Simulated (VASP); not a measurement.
Computed with PBE GGA, VASP's PBE PAW potentials (set 64) (plane waves; VASP).

VASP ran on this input.

### KPOINTS
```
K-points
0
gamma
  14 14 14
```

**POSCAR**
```
Ag
1
    0.0000000000     1.9867440000     2.0858840000
    2.0617260000     0.0000000000     2.0858840000
    2.0617260000     1.9867440000     0.0000000000
Ag
1
Direct
  0.0000000000   0.0000000000   0.0000000000
```

INCAR:
```
ALGO=Normal
EDIFF=1E-6
ENCUT=520
GGA=PE
ISIF=2
ISMEAR=1
LASPH=T
LCHARG=F
LMAXMIX=4
LREAL=F
LWAVE=F
NELM=100
PREC=Accurate
SIGMA=0.1
SYSTEM=Ag
```

POTCAR, in this order: Ag_pv (PBE.64 set). Program: vasp_std.

**Question.** What does the run give for the energy per atom (σ→0), pressure, band gap (on the k-mesh)?

**Answer.** 
```
Quantity                                                     Value
------------------------  ----------------------------------------
energy per atom (σ→0)                               -2.687 eV/atom
band gap (on the k-mesh)  none (metal, semimetal or under 0.01 eV)
pressure                                                  4.21 GPa
```

File OSZICAR:
```
...
DAV:   5    -0.292963615775E+01   -0.12796E-03   -0.12796E-03 11784   0.468E-01    0.501E+00
DAV:   6    -0.269456122555E+01    0.23507E+00   -0.72694E-01 10616   0.125E+01    0.368E+00
DAV:   7    -0.268966349656E+01    0.48977E-02   -0.44863E-03 11080   0.108E+00    0.210E+00
DAV:   8    -0.268747726663E+01    0.21862E-02   -0.23130E-03 10964   0.825E-01    0.370E-02
DAV:   9    -0.268750646598E+01   -0.29199E-04   -0.33011E-05 11412   0.783E-02    0.145E-02
DAV:  10    -0.268750899974E+01   -0.25338E-05   -0.56160E-06 10932   0.256E-02    0.769E-04
DAV:  11    -0.268750924142E+01   -0.24168E-06   -0.62501E-08  5532   0.288E-03
   1 F= -.26875092E+01 E0= -.26874584E+01  d E =-.152376E-03
```

The compound is Ag in the fcc structure. The cell was not relaxed at this level, and its lattice is strained from cubic to face-centred orthorhombic. The run is one of a series of settings (ENCUT = 520, POTCAR Ag_pv (PBE.64 set) against the base run), some of them coarse on purpose.
